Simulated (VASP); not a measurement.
Given:

```
CELL_PARAMETERS angstrom
     -1.42193     1.42193     1.42193
      1.42193    -1.42193     1.42193
      1.42193     1.42193    -1.42193
ATOMIC_POSITIONS crystal
  Mn 0.00000 0.00000 0.00000
```
Starting moments (μB, in the order of the record's atoms Mn): 4.0.

Level of theory: PBEsol GGA, VASP's PBE PAW potentials (set 64) (plane waves; VASP). Run with 400 eV cut-off, 16×16×16 Γ-centred mesh, first-order Methfessel-Paxton smearing of 0.10 eV, potentials Mn_pv.

Energy and stress use the plane-wave basis of the starting cell. The moments were started parallel, and other spin orders were not tried in this run.

Task: The ions, cell shape and volume are relaxed. Which structure does the run end with?

Result: 
```
CELL_PARAMETERS angstrom
     -1.37224     1.37224     1.37224
      1.37224    -1.37224     1.37224
      1.37224     1.37224    -1.37224
ATOMIC_POSITIONS crystal
  Mn 0.00000 0.00000 0.00000
```
Space group Im-3m (229), at a tolerance of 0.03 Å. The cell ends with 0.00 μB, on the sites 0.00 μB.

Task: How do energy and volume change from the first to the last step?

Result: The energy (σ→0) changes by -74.7 meV/atom and the volume by -10.1 %, in 5 ionic steps.

```csv
step,E(σ→0) (eV),max force (eV/Å),pressure (GPa),volume (Å³)
1,-9.5243,0.000,-22.54,11.50
2,-9.3820,0.000,59.44,9.01
3,-9.5976,0.000,-3.56,10.46
4,-9.5989,0.000,-0.63,10.36
5,-9.5990,0.000,-0.05,10.34
```

The structure was generated: Mn was put into the bcc type (Im-3m), which need not be its known phase. This run relaxes it. Symmetry was kept, so distortions that lower it aren't found.
